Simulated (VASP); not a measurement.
Method: revPBE GGA, VASP's PBE PAW potentials (set 64) (plane waves; VASP).

The input files of a VASP run:

File POSCAR:
```
GaSe
1
    3.7725700000     0.0000000000     0.0000000000
   -1.8862850000     3.2671410000     0.0000000000
    0.0000000000     0.0000000000    16.5256100000
Ga Se
4 4
Direct
  0.3333330000   0.6666670000   0.1761400000
  0.6666670000   0.3333330000   0.8238600000
  0.6666670000   0.3333330000   0.6761400000
  0.3333330000   0.6666670000   0.3238600000
  0.3333330000   0.6666670000   0.6061300000
  0.6666670000   0.3333330000   0.3938700000
  0.6666670000   0.3333330000   0.1061300000
  0.3333330000   0.6666670000   0.8938700000
```

**INCAR**
```
SYSTEM = GaSe
PREC = Accurate
ENCUT = 300
EDIFF = 1E-6
NELM = 100
ALGO = Normal
LREAL = .FALSE.
LASPH = .TRUE.
ISMEAR = 0
SIGMA = 0.01
GGA = RE
LMAXMIX = 4
LWAVE = .FALSE.
LCHARG = .FALSE.
ISIF = 2
```

KPOINTS:
```
Regular mesh
0
Gamma
  3 3 1
0 0 0
```

POTCAR, in this order: Ga_d Se (PBE.64 set). Program: vasp_std.

Output of the run:

### OSZICAR
```
       N       E                     dE             d eps       ncg     rms          rms(c)
DAV:   1     0.586027163303E+03    0.58603E+03   -0.25996E+04   283   0.167E+03
DAV:   2     0.663506774469E+02   -0.51968E+03   -0.50703E+03   294   0.436E+02
DAV:   3    -0.225526576506E+02   -0.88903E+02   -0.87235E+02   340   0.149E+02
DAV:   4    -0.274126543191E+02   -0.48600E+01   -0.48297E+01   319   0.374E+01
DAV:   5    -0.276120288519E+02   -0.19937E+00   -0.19897E+00   340   0.702E+00    0.778E+00
DAV:   6    -0.271274643890E+02    0.48456E+00   -0.98809E-01   365   0.132E+01    0.486E+00
DAV:   7    -0.270900196188E+02    0.37445E-01   -0.87238E-01   324   0.424E+00    0.904E-01
DAV:   8    -0.270970649170E+02   -0.70453E-02   -0.10880E-01   290   0.316E+00    0.496E-01
DAV:   9    -0.271033126972E+02   -0.62478E-02   -0.22244E-02   306   0.103E+00    0.201E-01
DAV:  10    -0.271033905712E+02   -0.77874E-04   -0.21820E-03   367   0.291E-01    0.941E-02
DAV:  11    -0.271040893942E+02   -0.69882E-03   -0.16903E-03   306   0.182E-01    0.358E-02
DAV:  12    -0.271041420651E+02   -0.52671E-04   -0.34234E-04   327   0.169E-01    0.190E-02
DAV:  13    -0.271041696162E+02   -0.27551E-04   -0.96370E-05   298   0.653E-02    0.129E-02
DAV:  14    -0.271041791191E+02   -0.95029E-05   -0.40210E-05   285   0.394E-02    0.422E-03
DAV:  15    -0.271041799289E+02   -0.80976E-06   -0.36908E-06   268   0.902E-03
   1 F= -.27104180E+02 E0= -.27104180E+02  d E =-.135343E-20
```

### OUTCAR
```
------------------------ aborting loop because EDIFF is reached ----------------------------------------
  FORCE on cell =-STRESS in cart. coord.  units (eV):
  Direction    XX          YY          ZZ          XY          YZ          ZX
  --------------------------------------------------------------------------------------
  Total        7.2591854      7.2591833      3.8057586      0.0000000     -0.0000000      0.0000000
  in kB       57.0999574     57.0999414     29.9356805      0.0000000     -0.0000000      0.0000000
  external PRESSURE =      48.0451931 kB  Pullay stress =       0.0000000 kB
  volume of cell :      203.69
      direct lattice vectors                 reciprocal lattice vectors
     3.772570000  0.000000000  0.000000000     0.265071291  0.153039003  0.000000000
    -1.886285000  3.267141000  0.000000000     0.000000000  0.306078005  0.000000000
     0.000000000  0.000000000 16.525610000     0.000000000  0.000000000  0.060512138
  FREE ENERGIE OF THE ION-ELECTRON SYSTEM (eV)
  ---------------------------------------------------
  free  energy   TOTEN  =       -27.1041799289 eV

  energy  without entropy=      -27.1041799289  energy(sigma->0) =      -27.10417993
```
(Selected blocks of OUTCAR.)

OUTCAR:
```
 val. band max:        3.0936681902   @ k =   0.0000   0.0000   0.0000

 cond. band min:       4.2280566822   @ k =   0.0000   0.0000   0.0000


 Fermi energy:         3.1574466219

 k-point     1 :       0.0000    0.0000    0.0000
  band No.  band energies     occupation
      1     -11.9824      2.00000
      2     -11.9822      2.00000
      3     -11.8562      2.00000
      4     -11.8562      2.00000
      5     -11.8561      2.00000
      6     -11.8561      2.00000
      7     -11.7937      2.00000
      8     -11.7937      2.00000
      9     -11.7936      2.00000
     10     -11.7936      2.00000
     11     -11.7933      2.00000
     12     -11.7933      2.00000
     13     -11.7933      2.00000
     14     -11.7933      2.00000
     15     -11.6445      2.00000
     16     -11.6418      2.00000
     17     -11.6418      2.00000
     18     -11.6417      2.00000
     19     -11.6417      2.00000
     20     -11.6402      2.00000
     21     -10.9253      2.00000
     22     -10.8151      2.00000
     23     -10.7014      2.00000
     24     -10.5819      2.00000
     25      -3.7335      2.00000
     26      -3.4689      2.00000
     27      -1.2694      2.00000
     28      -0.4904      2.00000
     29       1.7944      2.00000
     30       1.7944      2.00000
     31       1.8299      2.00000
     32       1.8624      2.00000
     33       1.8625      2.00000
     34       1.9248      2.00000
     35       1.9249      2.00000
     36       1.9969      2.00000
     37       1.9969      2.00000
     38       3.0937      2.00000
     39       4.2281      0.00000
     40       4.9712      0.00000
     41       5.3940      0.00000
     42       5.4746      0.00000
     43       7.1481      0.00000
     44       7.1586      0.00000
     45       7.1984      0.00000

 k-point     2 :       0.3333   -0.0000    0.0000
  band No.  band energies     occupation
      1     -12.0321      2.00000
      2     -12.0292      2.00000
      3     -11.9485      2.00000
...
```

At this cut-off the stress carries a Pulay error, which pulls relaxed volumes low.

The structure comes from a computed database's GaSe entry, a phase known from measurement. The cell was not relaxed at this level. The k-mesh is coarse (spacing up to 0.64 per Å, 2π included), so the numbers may not be converged in it. The run is one of a series of settings (KPOINTS 3×3×1 Γ-centred mesh against the base run), some of them coarse on purpose.
